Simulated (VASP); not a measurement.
Output of a VASP run:

OSZICAR:
```
...
DAV:   6    -0.852127364030E+01    0.79741E-01   -0.10448E-01   588   0.221E+00    0.142E+01
DAV:   7    -0.850833255836E+01    0.12941E-01   -0.12448E-01   632   0.274E+00    0.655E-01
DAV:   8    -0.850691668980E+01    0.14159E-02   -0.14199E-02   588   0.687E-01    0.228E-01
DAV:   9    -0.850703085250E+01   -0.11416E-03   -0.60616E-04   624   0.193E-01    0.561E-02
DAV:  10    -0.850705529746E+01   -0.24445E-04   -0.42474E-05   712   0.463E-02    0.194E-02
DAV:  11    -0.850706062256E+01   -0.53251E-05   -0.49191E-06   612   0.197E-02    0.904E-03
DAV:  12    -0.850706056956E+01    0.52993E-07   -0.37248E-07   428   0.458E-03
   1 F= -.10180807E+01 E0= -.10180807E+01  d E =-.101808E+01
       N       E                     dE             d eps       ncg     rms          rms(c)
DAV:   1    -0.128492443424E+02   -0.43422E+01   -0.15825E+02   532   0.103E+02    0.480E+01
DAV:   2    -0.759021954192E+01    0.52590E+01   -0.78729E+00   524   0.286E+01    0.108E+01
DAV:   3    -0.616537735699E+01    0.14248E+01   -0.50062E+00   796   0.147E+01    0.413E+00
DAV:   4    -0.620068462436E+01   -0.35307E-01   -0.32468E-01   812   0.365E+00    0.335E+00
DAV:   5    -0.627068659811E+01   -0.70002E-01   -0.16543E-01   768   0.221E+00    0.625E-01
DAV:   6    -0.627502613863E+01   -0.43395E-02   -0.10763E-02   812   0.784E-01    0.636E-01
DAV:   7    -0.627468537538E+01    0.34076E-03   -0.67065E-04   692   0.198E-01    0.154E-01
DAV:   8    -0.627466756953E+01    0.17806E-04   -0.14583E-04   824   0.836E-02    0.166E-02
DAV:   9    -0.627466826792E+01   -0.69839E-06   -0.32675E-06   564   0.188E-02
   2 F= -.64859095E+00 E0= -.64834387E+00  d E =0.369490E+00
       N       E                     dE             d eps       ncg     rms          rms(c)
DAV:   1    -0.982484600427E+01   -0.35502E+01   -0.50839E+01   500   0.605E+01    0.238E+01
DAV:   2    -0.872435745836E+01    0.11005E+01   -0.59530E+00   732   0.171E+01    0.120E+01
DAV:   3    -0.813789277807E+01    0.58646E+00   -0.64769E-01   816   0.547E+00    0.120E+01
DAV:   4    -0.797292582254E+01    0.16497E+00   -0.44111E-01   756   0.401E+00    0.640E+00
DAV:   5    -0.796392822168E+01    0.89976E-02   -0.28284E-01   788   0.322E+00    0.509E-01
DAV:   6    -0.796533983356E+01   -0.14116E-02   -0.51026E-03   540   0.597E-01    0.312E-01
DAV:   7    -0.796585357202E+01   -0.51374E-03   -0.13574E-03   764   0.258E-01    0.439E-02
DAV:   8    -0.796584350873E+01    0.10063E-04   -0.14866E-05   544   0.371E-02    0.474E-02
DAV:   9    -0.796584121143E+01    0.22973E-05   -0.19815E-05   672   0.172E-02    0.343E-03
DAV:  10    -0.796584129567E+01   -0.84234E-07   -0.56565E-07   328   0.750E-03
   3 F= -.12331882E+01 E0= -.12331882E+01  d E =-.215108E+00
       N       E                     dE             d eps       ncg     rms          rms(c)
DAV:   1    -0.793698089909E+01    0.28860E-01   -0.36159E-02   520   0.156E+00    0.378E-01
DAV:   2    -0.793599919017E+01    0.98171E-03   -0.31805E-03   576   0.489E-01    0.224E-01
DAV:   3    -0.793557994130E+01    0.41925E-03   -0.73676E-04   800   0.195E-01    0.164E-01
DAV:   4    -0.793556325157E+01    0.16690E-04   -0.15619E-04   808   0.771E-02    0.781E-02
DAV:   5    -0.793557864770E+01   -0.15396E-04   -0.67892E-05   784   0.468E-02    0.788E-03
DAV:   6    -0.793557974312E+01   -0.10954E-05   -0.13577E-06   468   0.105E-02    0.459E-03
DAV:   7    -0.793557992038E+01   -0.17726E-06   -0.13817E-07   288   0.399E-03
   4 F= -.12336757E+01 E0= -.12336757E+01  d E =-.215595E+00
```

OUTCAR:
```
------------------------ aborting loop because EDIFF is reached ----------------------------------------
  FORCE on cell =-STRESS in cart. coord.  units (eV):
  Direction    XX          YY          ZZ          XY          YZ          ZX
  --------------------------------------------------------------------------------------
  Total        6.6790896      6.6790896      6.6790896     -0.0000000      0.0000000      0.0000000
  in kB      199.3191599    199.3191599    199.3191599     -0.0000000      0.0000000      0.0000000
  external PRESSURE =      -0.6808401 kB  Pullay stress =     200.0000000 kB
  volume of cell :       53.69
      direct lattice vectors                 reciprocal lattice vectors
     0.000000000  2.994214691  2.994214691    -0.166988694  0.166988694  0.166988694
     2.994214691  0.000000000  2.994214691     0.166988694 -0.166988694  0.166988694
     2.994214691  2.994214691  0.000000000     0.166988694  0.166988694 -0.166988694
 POSITION                                       TOTAL-FORCE (eV/Angst)
 -----------------------------------------------------------------------------------
      2.99421      2.99421      0.00000         0.000000     -0.000000     -0.000000
      2.99421      2.99421      2.99421         0.000000      0.000000      0.000000
 -----------------------------------------------------------------------------------
    total drift:                                0.000000     -0.000000     -0.000000
  FREE ENERGIE OF THE ION-ELECTRON SYSTEM (eV)
  ---------------------------------------------------
  free  energy   TOTEN  =        -7.9355799204 eV

  energy  without entropy=       -7.9355799204  energy(sigma->0) =       -7.93557992
  enthalpy is  TOTEN    =        -1.2336756569 eV   P V=        6.7019042634

 reached required accuracy - stopping structural energy minimisation
```
(Selected blocks of OUTCAR.)

File POSCAR:
```
SrTe
1
    0.0000000000     3.1071180305     3.1071180305
    3.1071180305     0.0000000000     3.1071180305
    3.1071180305     3.1071180305     0.0000000000
Sr Te
1 1
Direct
  0.0000000000   0.0000000000   0.0000000000
  0.5000000000   0.5000000000   0.5000000000
```

Question: Write an INCAR and KPOINTS that could have produced this output.

Answer: Several could match; the one computed here: the input of the run itself, PBEsol GGA, plane waves, VASP's PBE PAW potentials (set 64).

INCAR:
```
SIGMA=0.05
LMAXMIX=4   # l cut-off of mixed one-centre charges
LWAVE=F
ALGO=Normal   # blocked Davidson
NELM=100
PSTRESS=200
ENCUT=500
GGA=PS   # PBEsol
IBRION=2   # conjugate gradients
LREAL=F   # projection in real space or not
PREC=Accurate
LASPH=T   # aspherical one-centre terms
EDIFF=1E-6   # SCF stop (eV)
NSW=40
ISIF=3
EDIFFG=-0.02   # ionic stop
SYSTEM=SrTe
ISMEAR=0   # Gaussian
LCHARG=F
```

File KPOINTS:
```
K-points
0
Gamma
 7 7 7
```

POTCAR, in this order: Sr_sv Te (PBE.64 set). Program: vasp_std.

Energy and stress use the plane-wave basis of the starting cell.

The compound is SrTe in the rock salt structure. This run relaxes it under an external pressure of 20 GPa. Symmetry was kept, so distortions that lower it aren't found.
